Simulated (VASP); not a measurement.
Li₂S (antifluorite), at 0.96 of the tabulated volume:

```xyz
3
Lattice="0.0000 2.8213 2.8213 2.8213 0.0000 2.8213 2.8213 2.8213 0.0000" Properties=species:S:1:pos:R:3 pbc="T T T"
Li     1.4107     1.4107     1.4107
Li     4.2320     4.2320     4.2320
S      0.0000     0.0000     0.0000
```

The lowest empty band near X, direction across the valley's axis, from PBE with spin-orbit coupling in VASP (PAW); its two spin partners are averaged. The gap over the points computed is 3.34 eV, and the next band on that side lies 3.81 eV away at the edge.

Run with 520 eV cut-off, 8×8×8 Γ-centred mesh, Gaussian smearing of 0.050 eV, potentials Li_sv S.

```json
[
 {"distance from the edge in k (1/Å)": "0.018", "distance in energy (meV)": "3.7"},
 {"distance from the edge in k (1/Å)": "0.025", "distance in energy (meV)": "7.1"},
 {"distance from the edge in k (1/Å)": "0.035", "distance in energy (meV)": "13.9"},
 {"distance from the edge in k (1/Å)": "0.050", "distance in energy (meV)": "28.3"},
 {"distance from the edge in k (1/Å)": "0.070", "distance in energy (meV)": "55.3"}
]
```

Problem. Fit E(1 + αE) = ħ²k²/2m* (ħ²/2m0 = 3.810 eV Å²) and predict the row at 0.095 1/Å.

Solution. The rows don't resolve α, so a parabola serves: the electron mass is m* = 0.337 m0, and so 102.0 meV. The run gave 101.3 meV, -0.7 meV from the fit.

Left out are points under 3 meV from the edge, since the levels carry 0.1 meV, and points farther than half the way to the next band.

The compound is Li2S in the antifluorite structure. The cell was not relaxed at this level.
